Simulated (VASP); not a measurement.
Calculation: PBEsol GGA, VASP's PBE PAW potentials (set 64) (plane waves; VASP).

Input for VASP

### POSCAR
```
MnF2
1
    4.7592464432     0.0000000000     0.0000000000
    0.0000000000     4.7592464432     0.0000000000
    0.0000000000     0.0000000000     3.2425197932
Mn F
2 4
Direct
  0.0000000000   0.0000000000   0.0000000000
  0.5000000000   0.5000000000   0.5000000000
  0.3024080760   0.3024080760   0.0000000000
  0.8024080760   0.1975919240   0.5000000000
  0.1975919240   0.8024080760   0.5000000000
  0.6975919240   0.6975919240   0.0000000000
```

### INCAR
```
# general
SYSTEM   =  MnF2
PREC     =  Accurate
ENCUT    =  620
LREAL    =  .False.
LASPH    =  .True.

# electronic loop
EDIFF    =  1E-6
NELM     =  100
ALGO     =  Normal
LMAXMIX  =  4

# smearing
ISMEAR   =  0
SIGMA    =  0.05

# functional
GGA      =  PS

# spin
ISPIN    =  2
MAGMOM   =  4.5 -4.5 -0.0 0.0 0.0 -0.0

# ions
IBRION   =  2
NSW      =  40
ISIF     =  3
EDIFFG   =  -0.02
PSTRESS  =  50

# output
LWAVE    =  .False.
LCHARG   =  .False.
LORBIT   =  10
```

KPOINTS:
```
K-points
0
G
  5 5 7
```

POTCAR, in this order: Mn_pv F (PBE.64 set). Program: vasp_std.

What does the run give for the energy per atom (σ→0), cell moment, pressure?

| Property | Result |
|---|---|
| energy per atom (σ→0) | -6784 meV/atom |
| cell moment | 0.00 μB |
| pressure | 5.08 GPa |

OSZICAR:
```
...
DAV:   9    -0.406977841311E+02   -0.19488E+00   -0.13066E-01  3704   0.395E+00    0.911E-01
DAV:  10    -0.407028280280E+02   -0.50439E-02   -0.18143E-02  3264   0.907E-01    0.169E-01
DAV:  11    -0.407030104091E+02   -0.18238E-03   -0.53686E-04  3672   0.200E-01    0.605E-02
DAV:  12    -0.407031528953E+02   -0.14249E-03   -0.73299E-05  3360   0.703E-02    0.443E-02
DAV:  13    -0.407031818191E+02   -0.28924E-04   -0.26970E-05  3296   0.354E-02    0.105E-02
DAV:  14    -0.407031860827E+02   -0.42636E-05   -0.64417E-06  3176   0.207E-02    0.469E-03
DAV:  15    -0.407031862270E+02   -0.14431E-06   -0.46609E-07  1864   0.561E-03
   1 F= -.38411166E+02 E0= -.38411166E+02  d E =-.384112E+02  mag=    -0.0000
```

The compound is MnF2 in the rutile structure. It was relaxed first under an external pressure of 5 GPa. With PSTRESS set, F and E0 in the last line of OSZICAR include the pressure–volume term, so they are enthalpies; the energy in the table leaves it out.
